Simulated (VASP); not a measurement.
# LaRh (Cmcm) in VASP: single point with PBEsol

Aim: the single point of LaRh with PBEsol.

Program: VASP 6.6.1. These are calculated values, not measurements. Logs are shortened: lines on timing, memory, paths and dates and some standing lists are left out, and cuts for length are marked.

## 1. The cell of the first run

It takes space group Cmcm (No. 63, orthorhombic). Conventional cell: a = 3.932 Å, b = 11.202 Å, c = 4.108 Å, α = 90.00°, β = 90.00°, γ = 90.00°. La (site symmetry m2m) has 7 Rh at 2.90 to 3.22 Å and 10 La at 3.73 to 4.11 Å within 4.2 Å. Within 4.2 Å of Rh (site symmetry m2m) lie 6 Rh at 2.86 to 4.11 Å and 7 La at 2.90 to 3.22 Å.

## 2. Single point, PBEsol

Input file INCAR:

```
SYSTEM = LaRh
PREC = Accurate ; ENCUT = 520
EDIFF = 1E-6 ; ISMEAR = -1
SIGMA = 0.05 ; LREAL = .False.
LASPH = .True. ; NELM = 60
ALGO = Normal ; ISIF = 2
LWAVE = .False. ; LCHARG = .False.
GGA = PS ; NBANDS = 34
```

Input file KPOINTS:

```
Automatic mesh
0
Gamma
  9 9 8
  0 0 0
```

Input file POSCAR:

```
LaRh
1.0
    1.9658016426     -5.6009430233      0.0000000000
    1.9658016426      5.6009430233      0.0000000000
    0.0000000000      0.0000000000      4.1082722048
La Rh
2 2
Direct
    0.8609759286      0.1390240714      0.7500000000
    0.1390240714      0.8609759286      0.2500000000
    0.5888888493      0.4111111507      0.7500000000
    0.4111111507      0.5888888493      0.2500000000
```

Potentials or basis: VASP PAW PBE potentials, release 64 (La, Rh_pv).

Run with:

```
$ cat potpaw_PBE.64/La/POTCAR potpaw_PBE.64/Rh_pv/POTCAR > POTCAR
$ mpirun -np 1 vasp_std > vasp.out
```

OUTCAR:

```text
SYSTEM = LaRh
   PREC = Accurate
   ENCUT = 520
   EDIFF = 1E-6
   ISMEAR = -1
   LREAL = .False.
   LASPH = .True.
   NELM = 60
   ISIF = 2
   GGA = PS

 ion  position               nearest neighbor table
   1  0.861  0.139  0.750-   4 2.90   4 2.90   4 2.90   4 2.90   3 3.05   3 3.22   3 3.22
   2  0.139  0.861  0.250-   3 2.90   3 2.90   3 2.90   3 2.90   4 3.05   4 3.22   4 3.22
   3  0.589  0.411  0.750-   4 2.86   4 2.86   2 2.90   2 2.90   2 2.90   2 2.90   1 3.05   1 3.22
                             1 3.22
   4  0.411  0.589  0.250-   3 2.86   3 2.86   1 2.90   1 2.90   1 2.90   1 2.90   2 3.05   2 3.22
                             2 3.22

  LATTYP: Found a base centered orthorhombic cell.
 ALAT       =     3.9316032852
 B/A-ratio  =     2.8491903262
 C/A-ratio  =     1.0449355916

  Lattice vectors:

 A1 = (   1.9658016426,  -5.6009430233,   0.0000000000)
 A2 = (   1.9658016426,   5.6009430233,   0.0000000000)
 A3 = (   0.0000000000,   0.0000000000,   4.1082722048)

Analysis of symmetry for initial positions (statically):
=====================================================================
 Subroutine PRICEL returns:
 Original cell was already a primitive cell.

 Routine SETGRP: Setting up the symmetry group for a
 base centered orthorhombic supercell.

 Subroutine GETGRP returns: Found  8 space group operations
 (whereof  4 operations were pure point group operations)
 out of a pool of  8 trial point group operations.

The static configuration has the point symmetry C_2h.
 The point group associated with its full space group is D_2h.

Analysis of symmetry for dynamics (positions and initial velocities):
=====================================================================
 Subroutine PRICEL returns:
 Original cell was already a primitive cell.

 Routine SETGRP: Setting up the symmetry group for a
 base centered orthorhombic supercell.

 Subroutine GETGRP returns: Found  8 space group operations
 (whereof  4 operations were pure point group operations)
 out of a pool of  8 trial point group operations.

The dynamic configuration has the point symmetry C_2h.
 The point group associated with its full space group is D_2h.

 Subroutine INISYM returns: Found  8 space group operations
 (whereof  4 operations are pure point group operations),
 and found     1 'primitive' translations

----------------------------------------------------------------------------------------

                                     Primitive cell

  volume of cell :      90.4670

  direct lattice vectors                    reciprocal lattice vectors
     1.965801643 -5.600943023  0.000000000     0.254349162 -0.089270681  0.000000000
     1.965801643  5.600943023  0.000000000     0.254349162  0.089270681  0.000000000
     0.000000000  0.000000000  4.108272205     0.000000000  0.000000000  0.243411330

  length of vectors
     5.935902530  5.935902530  4.108272205     0.269560291  0.269560291  0.243411330

  position of ions in fractional coordinates (direct lattice)
     0.860975929  0.139024071  0.750000000
     0.139024071  0.860975929  0.250000000
     0.588888849  0.411111151  0.750000000
     0.411111151  0.588888849  0.250000000

  ion indices of the primitive-cell ions
   primitive index   ion index
                 1           1
                 2           2
                 3           3
                 4           4

----------------------------------------------------------------------------------------

 KPOINTS: Automatic mesh

Automatic generation of k-mesh.
 Grid dimensions read from file:
 generate k-points for:    9    9    8

 Generating k-lattice:

  Cartesian coordinates                     Fractional coordinates (reciprocal lattice)
     0.028261018 -0.009918965  0.000000000     0.111111111 -0.000000000  0.000000000
     0.028261018  0.009918965  0.000000000    -0.000000000  0.111111111  0.000000000
     0.000000000  0.000000000  0.030426416     0.000000000  0.000000000  0.125000000

  Length of vectors
     0.029951143  0.029951143  0.030426416

  Shift w.r.t. Gamma in fractional coordinates (k-lattice)
     0.000000000  0.000000000  0.000000000

 Subroutine IBZKPT returns following result:
 ===========================================

 Found    125 irreducible k-points:

 Following reciprocal coordinates:
            Coordinates               Weight
  0.000000  0.000000  0.000000      1.000000
  0.111111  0.000000  0.000000      4.000000
  0.222222  0.000000  0.000000      4.000000
  0.333333  0.000000  0.000000      4.000000
  0.444444  0.000000  0.000000      4.000000
  0.111111  0.111111  0.000000      2.000000
[... 16 lines left out ...]
 -0.333333  0.333333  0.000000      2.000000
  0.444444  0.444444  0.000000      2.000000
 [... further k-points ...]
   k-points           NKPTS =    125   k-points in BZ     NKDIM =    125   number of bands    NBANDS=     34
   number of dos      NEDOS =    301   number of ions     NIONS =      4
   total plane-waves  NPLWV =  73728
   dimension x,y,z NGX =    48 NGY =   48 NGZ =   32
   dimension x,y,z NGXF=    96 NGYF=   96 NGZF=   64
   ions per type =               2   2
   NGX,Y,Z   is equivalent  to a cutoff of  13.44, 13.44, 12.95 a.u.
   NGXF,Y,Z  is equivalent  to a cutoff of  26.89, 26.89, 25.90 a.u.
 SYSTEM =  LaRh
   PREC   = accura    normal or accurate (medium, high low for compatibility)
   ISTART =      0    job   : 0-new  1-cont  2-samecut
   ICHARG =      2    charge: 1-file 2-atom 10-const
   ISPIN  =      1    spin polarized calculation?
   LNONCOLLINEAR =      F non collinear calculations
   LSORBIT =      F    spin-orbit coupling
   LASPH  =      T    aspherical Exc in radial PAW
   ENCUT  =  520.0 eV  38.22 Ry    6.18 a.u.  11.04 11.04  7.64*2*pi/ulx,y,z
   NELM   =     60;   NELMIN=  2; NELMDL= -5     # of ELM steps
   EDIFF  = 0.1E-05   stopping-criterion for ELM
   LREAL  =      F    real-space projection
   EDIFFG = 0.1E-04   stopping-criterion for IOM
   NSW    =      0    number of steps for IOM
   IBRION =     -1    ionic relax: 0-MD 1-quasi-New 2-CG
   NFREE  =      0    steps in history (QN), initial steepest desc. (CG)
   ISIF   =      2    stress and relaxation
   ISYM   =      2    0-nonsym 1-usesym 2-fastsym
   POTIM  = 0.5000    time-step for ionic-motion
   TEBEG  =    0.0;   TEEND  =   0.0 temperature during run
   PSTRESS=    0.0 pullay stress
   NELECT =      52.0000    total number of electrons
   NUPDOWN=      -1.0000    fix difference up-down
   EMIN   =  10.00;   EMAX   =-10.00  energy-range for DOS
   EFERMI =   0.00;   METHOD = LEGACY
   ISMEAR =    -1;   SIGMA  =   0.05  broadening in eV -4-tet -1-fermi 0-gaus
   EFERMI_NEDOS =   21; number of points for ismear=-14 and -15
   IALGO  =     38    algorithm
   IMIX   =      4    mixing-type and parameters
     AMIX     =   0.40;   BMIX     =  1.00
     AMIX_MAG =   1.60;   BMIX_MAG =  1.00
  volume/ion in A,a.u.               =      22.62       152.63
  Fermi-wavevector in a.u.,A,eV,Ry     =   1.361171  2.572240 25.208680  1.852786
  Thomas-Fermi vector in A             =   2.487770
   LORBIT       =      0    0 simple, 1 ext, 2 COOP (PROOUT), +10 PAW based schemes
   GGA     = PS    functional components
   LHFCALC =     F    Hartree Fock is set to
   AEXX    =    0.0000 exact exchange contribution
   IVDW    =     0    specifies the selected vdW correction
   LEPSILON=     F    determine dielectric tensor
   LRPA    =     F    only Hartree local field effects (RPA)
 non-spin polarized calculation
  energy-cutoff  :      520.00
  volume of cell :       90.47
 maximum number of plane-waves:      2463
 NGX is ok and might be reduce to    48
   NGX = 23   NGY = 23   NGZ = 15

 number of electron      52.0000006 magnetization

 Free energy of the ion-electron system (eV)
  ---------------------------------------------------
  ext. energy  EPLUGINS =         0.00000000
  ---------------------------------------------------
  free energy    TOTEN  =       -29.65104613 eV

  energy without entropy =      -29.63728941  energy(sigma->0) =      -29.64416777

 E-fermi :   9.6841     XC(G=0): -11.5098

 val. band max:        9.6488143304   @ k =  -0.4444   0.2222   0.2500
 cond. band min:       9.7030568069   @ k =   0.3333   0.1111   0.1250
 fundamental gap:      0.0542424766
 Fermi energy:         9.6840854360

 k-point     1 :       0.0000    0.0000    0.0000
  band No.  band energies     occupation
      1     -35.9776      2.00000
      2     -35.9364      2.00000
      3     -35.9321      2.00000
      4     -35.9108      2.00000
      5     -35.8785      2.00000
      6     -35.8437      2.00000
[... 26 lines left out ...]
     33      12.6117      0.00000
     34      12.7052      0.00000

 k-point     2 :       0.1111    0.0000    0.0000
  band No.  band energies     occupation
      1     -35.9775      2.00000
      2     -35.9362      2.00000
      3     -35.9329      2.00000
      4     -35.9115      2.00000
      5     -35.8785      2.00000
      6     -35.8437      2.00000
[... 26 lines left out ...]
     33      12.5978      0.00000
     34      12.7226      0.00000

 k-point     3 :       0.2222    0.0000    0.0000
  band No.  band energies     occupation
      1     -35.9772      2.00000
      2     -35.9360      2.00000
      3     -35.9351      2.00000
      4     -35.9132      2.00000
      5     -35.8782      2.00000
      6     -35.8437      2.00000
[... 26 lines left out ...]
     33      12.6222      0.00000
     34      12.6879      0.00000

 k-point     4 :       0.3333    0.0000    0.0000
  band No.  band energies     occupation
      1     -35.9768      2.00000
      2     -35.9378      2.00000
      3     -35.9356      2.00000
      4     -35.9152      2.00000
      5     -35.8780      2.00000
      6     -35.8437      2.00000
[... 26 lines left out ...]
     33      12.6420      0.00000
     34      12.6705      0.00000

 k-point     5 :       0.4444    0.0000    0.0000
  band No.  band energies     occupation
      1     -35.9765      2.00000
      2     -35.9394      2.00000
      3     -35.9353      2.00000
      4     -35.9165      2.00000
      5     -35.8778      2.00000
      6     -35.8437      2.00000
[... 621 lines left out ...]
 k-point    22 :      -0.4444    0.3333    0.0000
  band No.  band energies     occupation
      1     -35.9773      2.00000
      2     -35.9354      2.00000
      3     -35.9331      2.00000
      4     -35.9113      2.00000
      5     -35.8787      2.00000
      6     -35.8448      2.00000
[... 26 lines left out ...]
     33      12.5533      0.00000
     34      12.5956      0.00000

 k-point    23 :      -0.3333    0.3333    0.0000
  band No.  band energies     occupation
      1     -35.9775      2.00000
      2     -35.9356      2.00000
      3     -35.9322      2.00000
      4     -35.9106      2.00000
      5     -35.8787      2.00000
      6     -35.8447      2.00000
[... 26 lines left out ...]
     33      12.5172      0.00000
     34      12.5428      0.00000

 k-point    24 :       0.4444    0.4444    0.0000
  band No.  band energies     occupation
      1     -35.9773      2.00000
      2     -35.9353      2.00000
      3     -35.9331      2.00000
      4     -35.9113      2.00000
      5     -35.8787      2.00000
      6     -35.8449      2.00000
[... 26 lines left out ...]
     33      12.5123      0.00000
     34      12.5812      0.00000

 [... further k-points ...]

------------------------ aborting loop because EDIFF is reached ----------------------------------------

  FORCE on cell =-STRESS in cart. coord.  units (eV):
  Direction    XX          YY          ZZ          XY          YZ          ZX
  --------------------------------------------------------------------------------------
  -------------------------------------------------------------------------------------
  Total       -0.0149193     -0.0202269      0.0084610      0.0000000     -0.0000000      0.0000000
  in kB       -0.2642225     -0.3582200      0.1498451      0.0000000     -0.0000000      0.0000000
  external PRESSURE =      -0.1575324 kB  Pullay stress =       0.0000000 kB

 VOLUME and BASIS-vectors are now :
 -----------------------------------------------------------------------------
  energy-cutoff  :      520.00
  volume of cell :       90.47
      direct lattice vectors                 reciprocal lattice vectors
     1.965801643 -5.600943023  0.000000000     0.254349162 -0.089270681  0.000000000
     1.965801643  5.600943023  0.000000000     0.254349162  0.089270681  0.000000000
     0.000000000  0.000000000  4.108272205     0.000000000  0.000000000  0.243411330

 POSITION                                       TOTAL-FORCE (eV/Angst)
 -----------------------------------------------------------------------------------
      1.96580     -4.04361      3.08120         0.000000     -0.002862     -0.000000
      1.96580      4.04361      1.02707         0.000000      0.002862     -0.000000
      1.96580     -0.99572      3.08120         0.000000      0.012985      0.000000
      1.96580      0.99572      1.02707         0.000000     -0.012985     -0.000000
 -----------------------------------------------------------------------------------
    total drift:                                0.000000      0.000000     -0.000000

  FREE ENERGIE OF THE ION-ELECTRON SYSTEM (eV)
  ---------------------------------------------------
  free  energy   TOTEN  =       -29.6510461304 eV

  energy  without entropy=      -29.6372894093  energy(sigma->0) =      -29.64416777
```

Wall time 5.4 min (1 thread of Intel Xeon 6975P-C (Granite Rapids), shared host); peak memory 0.53 GiB.

Results:

```yaml
Free_energy: -29.6510 eV
Pressure: 0.0 GPa
Largest_force: 0.013 eV/Å
Band_gap_on_the_k_mesh: zero (bands 26 and 27 overlap by 0.58 eV)
```

Forces in eV/Å, atoms in the order of the input:
```
La   0.000 -0.003  0.000
La   0.000  0.003  0.000
Rh   0.000  0.013  0.000
Rh   0.000 -0.013  0.000
```

Levels at points of the mesh, in eV from the Fermi level:
```tsv
k point	band 24	band 25	band 26	band 27	band 28	band 29
(0.00, 0.00, 0.00)	-1.21	-1.15	-0.66	1.73	1.95	2.31
(0.00, 0.00, 0.50)	-1.44	-0.51	-0.51	1.19	1.19	1.56
```

Caveat: the PAW data sets were made with another functional, which shifts forces and pressure a little; spin-orbit coupling is left out, which moves the levels of the heavy elements.

The gap in the log of VASP goes by the Fermi energy; the results here count the filled bands.